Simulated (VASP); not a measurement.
ZrSe2 (1T layered): the band gap from VASP (plane waves, PAW) at several levels of theory. Gaps are without spin-orbit coupling. Each level names its cell: its own relaxed one, PBE's, or the starting one. A gap is the smallest over the k-mesh and a band path; hybrids may have named points in place of the path, and GW has the mesh alone. Without a dispersion term in the relaxation, distances and binding between the weakly bound layers, chains or molecules are unreliable, and so is what depends on them.

| level | band gap (eV) |
|---|---|
| LDA (own cell) | 0 (metallic) |
| PBE (own cell) [volume +13 % from the start] | 0.41 |
| PBEsol (own cell) | 0.13 |
| RPBE (own cell) [volume +37 % from the start] | 0.61 |
| AM05 (own cell) | 0.23 |
| PBE-D3(BJ) (own cell) | 0.02 |
| PBE-D4 (own cell) | 0.18 |
| optB88-vdW (own cell) | 0.28 |
| rev-vdW-DF2 (own cell) | 0.17 |
| HSE06 (cell close to PBE's, slightly larger) [volume +15 % from the start] | 1.14 |

The cell of the LDA (own cell) run:

```yaml
crystal:
  lattice:
    - [1.84879, -3.20220, 0.00000]
    - [1.84879, 3.20220, 0.00000]
    - [0.00000, 0.00000, 5.95140]
  atoms:
    - { symbol: Zr, position: [0.00000, 0.00000, 0.00000] }
    - { symbol: Se, position: [0.33333, 0.66667, 0.26634] }
    - { symbol: Se, position: [0.66667, 0.33333, 0.73366] }
```

Only levels that ran to the end are used. Left out are those held back, those with too coarse a band path, GW runs whose mesh misses a band edge, hybrids' fits of cells that aren't cubic and levels without matching references; a question may draw on a part of the rest.

The compound is ZrSe2 in the 1T layered structure.
